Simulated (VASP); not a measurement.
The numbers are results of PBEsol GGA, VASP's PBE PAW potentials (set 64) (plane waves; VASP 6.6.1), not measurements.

A VASP calculation is set up with these files.

KPOINTS:
```
Automatic mesh
0
Gamma
12 12 6
0 0 0
```

**INCAR**
```
! general
SYSTEM =Dy
PREC   =Accurate
ENCUT  =480
LREAL  =F
LASPH  =T

! electronic loop
EDIFF  =1E-7
NELM   =100
ALGO   =Normal
LMAXMIX=6

! smearing
ISMEAR =1
SIGMA  =0.1

! functional
GGA    =PS

! ions
ISIF   =2

! output
LWAVE  =F
LCHARG =F
```

### POSCAR
```
Dy
3.5533410
  0.5000000377  -0.8660254147   0.0000000000
  0.5000000377   0.8660254147   0.0000000000
  0.0000000000   0.0000000000   1.5497535520
Dy
2
Direct
  0.3333330000   0.6666670000   0.2500000000
  0.6666670000   0.3333330000   0.7500000000
```

POTCAR, in this order: Dy_3 (PBE.64 set). Program: vasp_std.

The resulting files:

### OUTCAR
```
 ion  position               nearest neighbor table
   1  0.333  0.667  0.250-   2 3.43   2 3.43   2 3.43   2 3.43   2 3.43   2 3.43
   2  0.667  0.333  0.750-   1 3.43   1 3.43   1 3.43   1 3.43   1 3.43   1 3.43
  LATTYP: Found a hexagonal cell.
 ALAT       =     3.5533411006
 C/A-ratio  =     1.5497535081
 Subroutine PRICEL returns:
 Original cell was already a primitive cell.
 Subroutine GETGRP returns: Found 24 space group operations
The static configuration has the point symmetry D_3d.
 The point group associated with its full space group is D_6h.
The dynamic configuration has the point symmetry D_3d.
 Subroutine INISYM returns: Found 24 space group operations
 Subroutine IBZKPT returns following result:
 Found     76 irreducible k-points:

 Following reciprocal coordinates:
            Coordinates               Weight
  0.000000  0.000000  0.000000      1.000000
  0.083333  0.000000  0.000000      6.000000
  0.166667  0.000000  0.000000      6.000000
  0.250000  0.000000  0.000000      6.000000
  0.333333  0.000000  0.000000      6.000000
  0.416667 -0.000000  0.000000      6.000000
  0.500000  0.000000  0.000000      3.000000
  0.083333  0.083333  0.000000      6.000000
  0.166667  0.083333  0.000000     12.000000
  0.250000  0.083333  0.000000     12.000000
  0.333333  0.083333  0.000000     12.000000
  0.416667  0.083333  0.000000     12.000000
  0.166667  0.166667  0.000000      6.000000
  0.250000  0.166667  0.000000     12.000000
  0.333333  0.166667  0.000000     12.000000
  0.416667  0.166667  0.000000      6.000000
  0.250000  0.250000  0.000000      6.000000
  0.333333  0.250000  0.000000     12.000000
  0.333333  0.333333  0.000000      2.000000
  0.000000  0.000000  0.166667      2.000000
  0.083333  0.000000  0.166667     12.000000
  0.166667  0.000000  0.166667     12.000000
...
```

File OSZICAR:
```
       N       E                     dE             d eps       ncg     rms          rms(c)
DAV:   1     0.461188004473E+02    0.46119E+02   -0.85047E+03  1976   0.118E+03
DAV:   2    -0.662425102665E+01   -0.52743E+02   -0.51647E+02  1981   0.300E+02
DAV:   3    -0.982172094654E+01   -0.31975E+01   -0.29771E+01  2773   0.393E+01
DAV:   4    -0.992665053552E+01   -0.10493E+00   -0.10421E+00  2570   0.814E+00
DAV:   5    -0.992996203862E+01   -0.33115E-02   -0.33075E-02  2798   0.100E+00    0.248E+01
DAV:   6    -0.992352728104E+01    0.64348E-02   -0.25752E-02  3039   0.147E+00    0.148E+01
DAV:   7    -0.992921054757E+01   -0.56833E-02   -0.45038E-02  2962   0.197E+00    0.254E-01
DAV:   8    -0.992879651082E+01    0.41404E-03   -0.26075E-03  2496   0.424E-01    0.624E-02
DAV:   9    -0.992879730062E+01   -0.78980E-06   -0.22490E-04  2523   0.139E-01    0.296E-02
DAV:  10    -0.992879225009E+01    0.50505E-05   -0.29302E-05  2513   0.447E-02    0.306E-02
DAV:  11    -0.992879233211E+01   -0.82024E-07   -0.23378E-06  2326   0.136E-02    0.258E-03
DAV:  12    -0.992879249939E+01   -0.16728E-06   -0.37061E-07  2153   0.553E-03    0.307E-03
DAV:  13    -0.992879242336E+01    0.76029E-07   -0.37375E-08  1258   0.185E-03
   1 F= -.99287924E+01 E0= -.99292109E+01  d E =0.125545E-02
```

File OUTCAR:
```
------------------------ aborting loop because EDIFF is reached ----------------------------------------
  FORCE on cell =-STRESS in cart. coord.  units (eV):
  Direction    XX          YY          ZZ          XY          YZ          ZX
  --------------------------------------------------------------------------------------
  Total       -0.0236109     -0.0236109     -0.0258922     -0.0000000      0.0000000      0.0000000
  in kB       -0.6282297     -0.6282296     -0.6889314     -0.0000000      0.0000000      0.0000000
  external PRESSURE =      -0.6484635 kB  Pullay stress =       0.0000000 kB
  volume of cell :       60.21
      direct lattice vectors                 reciprocal lattice vectors
     1.776670634 -3.077283613  0.000000000     0.281425263 -0.162480961  0.000000000
     1.776670634  3.077283613  0.000000000     0.281425263  0.162480961  0.000000000
     0.000000000  0.000000000  5.506802836     0.000000000  0.000000000  0.181593572
 POSITION                                       TOTAL-FORCE (eV/Angst)
 -----------------------------------------------------------------------------------
      1.77667      1.02576      1.37670         0.000000     -0.000000      0.000000
      1.77667     -1.02576      4.13010        -0.000000      0.000000      0.000000
 -----------------------------------------------------------------------------------
    total drift:                               -0.000002      0.000097     -0.000011
  FREE ENERGIE OF THE ION-ELECTRON SYSTEM (eV)
  ---------------------------------------------------
  free  energy   TOTEN  =        -9.9287924234 eV

  energy  without entropy=       -9.9300478757  energy(sigma->0) =       -9.92921091
```
(Selected blocks of OUTCAR.)

### OUTCAR
```
 val. band max:        3.2667509772   @ k =   0.5000   0.0000   0.5000

 cond. band min:       3.2770464548   @ k =   0.2500   0.0000   0.0000


 Fermi energy:         3.2738209626

 k-point     1 :       0.0000    0.0000    0.0000
  band No.  band energies     occupation
      1     -20.3315      2.00000
      2     -19.6565      2.00000
      3     -19.6565      2.00000
      4     -19.5200      2.00000
      5     -19.5200      2.00000
      6     -19.4496      2.00000
      7      -1.9732      2.00000
      8       0.9837      2.00000
      9       4.8070     -0.00000
     10       5.0498     -0.00000
     11       5.0498     -0.00000
     12       5.5539      0.00000
     13       5.8229      0.00000

 k-point     2 :       0.0833    0.0000    0.0000
  band No.  band energies     occupation
      1     -20.3138      2.00000
      2     -19.6918      2.00000
      3     -19.6688      2.00000
      4     -19.5578      2.00000
      5     -19.5241      2.00000
      6     -19.4586      2.00000
      7      -1.7979      2.00000
      8       1.1509      2.00000
      9       4.5597     -0.00000
     10       4.6405     -0.00000
     11       5.2162     -0.00000
     12       5.6186      0.00000
     13       5.8650      0.00000

 k-point     3 :       0.1667    0.0000    0.0000
  band No.  band energies     occupation
      1     -20.2631      2.00000
      2     -19.7883      2.00000
      3     -19.7013      2.00000
      4     -19.6578      2.00000
      5     -19.5365      2.00000
      6     -19.4854      2.00000
      7      -1.2999      2.00000
      8       1.5923      2.00000
      9       3.9564     -0.00000
     10       4.0182     -0.00000
     11       5.1808     -0.00000
     12       5.6986      0.00000
     13       5.7155      0.00000

 k-point     4 :       0.2500    0.0000    0.0000
  band No.  band energies     occupation
      1     -20.1862      2.00000
      2     -19.9205      2.00000
      3     -19.7876      2.00000
...
```

The 4f electrons are frozen in the core of the lanthanide potential, so 4f levels and their magnetism are missing, and the run isn't spin-polarised. Dy is a metal: the band maximum and minimum printed above are only the mesh levels next to the Fermi energy, not the edges of a gap.

The solid is elemental Dy in the hcp structure. It was relaxed first.
